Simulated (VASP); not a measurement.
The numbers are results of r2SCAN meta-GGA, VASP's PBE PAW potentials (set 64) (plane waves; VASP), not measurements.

The input files of a VASP run:

**POSCAR**
```
CdSe
1
    0.0000000000     3.0629697318     3.0629697318
    3.0629697318     0.0000000000     3.0629697318
    3.0629697318     3.0629697318     0.0000000000
Cd Se
1 1
Direct
  0.0000000000   0.0000000000   0.0000000000
  0.2500000000   0.2500000000   0.2500000000
```

**INCAR**
```
! general
SYSTEM  = CdSe
PREC    = Accurate
ENCUT   = 480   ! plane-wave cut-off (eV)
LREAL   = .FALSE.
LASPH   = .TRUE.   ! aspherical one-centre terms

! electronic loop
EDIFF   = 1E-7   ! SCF stop (eV)
NELM    = 100   ! most electronic steps
ALGO    = Normal   ! blocked Davidson
LMAXMIX = 4   ! l cut-off of mixed one-centre charges
LMIXTAU = .TRUE.

! smearing
ISMEAR  = 0   ! Gaussian
SIGMA   = 0.05

! functional
METAGGA = R2SCAN

! ions
IBRION  = 2   ! conjugate gradients
NSW     = 40   ! most ionic steps
ISIF    = 3   ! ions, shape and volume
EDIFFG  = -0.01   ! ionic stop
PSTRESS = 200

! output
LWAVE   = .FALSE.
LCHARG  = .FALSE.
```

### KPOINTS
```
Automatic mesh
0
G
  8 8 8
0 0 0
```

POTCAR, in this order: Cd Se (PBE.64 set). Program: vasp_std.

Energy and stress use the plane-wave basis of the starting cell.

### Question
Predict the energy per atom (σ→0), volume per atom, band gap (on the k-mesh).

### Answer

```json
{
 "energy per atom (σ→0)": "-17.658 eV/atom",
 "band gap (on the k-mesh)": "1.52 eV",
 "volume_per_atom": "23.04 Å³/atom"
}
```

### OSZICAR
```
...
DAV:   7    -0.353165104374E+02   -0.99385E-04   -0.45612E-05   754   0.887E-02    0.528E-03
DAV:   8    -0.353165066781E+02    0.37592E-05   -0.10602E-06   779   0.113E-02    0.341E-03
DAV:   9    -0.353165104490E+02   -0.37708E-05   -0.41751E-06   754   0.261E-02    0.123E-03
DAV:  10    -0.353165106517E+02   -0.20276E-06   -0.53781E-07   754   0.992E-03    0.603E-04
DAV:  11    -0.353165109492E+02   -0.29752E-06   -0.82723E-08   517   0.430E-03    0.621E-04
DAV:  12    -0.353165107295E+02    0.21974E-06   -0.37321E-08   387   0.329E-03    0.283E-04
DAV:  13    -0.353165107851E+02   -0.55655E-07   -0.14219E-09   377   0.528E-04
   5 F= -.29564832E+02 E0= -.29564832E+02  d E =-.824210E+00
```

The compound is CdSe in the zinc blende structure, whereas wurtzite is the usual form. This run relaxes it under an external pressure of 20 GPa, where real CdSe has long turned to rock salt, so the compressed zinc blende cell is hypothetical. Symmetry was kept, so distortions that lower it aren't found.
